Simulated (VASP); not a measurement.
BaO (rock salt): the cohesive energy from VASP (plane waves, PAW) at several levels of theory. Atoms are spin-polarised in a large box without symmetry, with the spin fixed by Hund's rule, and may not be in the lowest state of each functional; no zero-point energy is added.

```
level       cohesive energy (eV/atom)  error against measurement
----------  -------------------------  -------------------------
LDA                              5.83                    +14.7 %
PBE                              4.93                     -2.9 %
PBEsol                           5.25                     +3.4 %
PBE-D3(BJ)                       5.15                     +1.3 %
```

Measured: 5.08 eV/atom at 0 K (as given by CRC Handbook of Chemistry and Physics, Standard Thermodynamic Properties of Chemical Substances; atomisation enthalpy at 298 K (5.064) less the gas atoms' H298-H0 (0.067; 5/2 kT for Ba), plus the solid's thermal (0.054) and zero-point (0.026) energy from a Debye model with theta = 272 K fitted to S(298) = 72.1 J/(mol K); atoms in their measured spin-orbit ground levels; the uncertainty is an estimate of this correction alone).

The cell of the LDA run:

```cif
data_Ba4O4
_chemical_formula_sum 'Ba4 O4'
_space_group_name_H-M_alt 'Fm-3m'
_space_group_IT_number 225
_space_group_name_Hall '-F 4 2 3'
_cell_length_a 5.48196
_cell_length_b 5.48196
_cell_length_c 5.48196
_cell_angle_alpha 90.000
_cell_angle_beta 90.000
_cell_angle_gamma 90.000
loop_
_atom_site_label
_atom_site_type_symbol
_atom_site_symmetry_multiplicity
_atom_site_Wyckoff_symbol
_atom_site_fract_x
_atom_site_fract_y
_atom_site_fract_z
_atom_site_occupancy
Ba1 Ba 4 a 0.00000 0.00000 0.00000 1
O1 O 4 b 0.50000 0.50000 0.50000 1
```
(The calculation used a cell of 2 atoms; values per cell refer to that cell.)

Only levels that ran to the end are used. Left out are those held back, those with too coarse a band path, GW runs whose mesh misses a band edge, hybrids' fits of cells that aren't cubic and levels without matching references; a question may draw on a part of the rest.
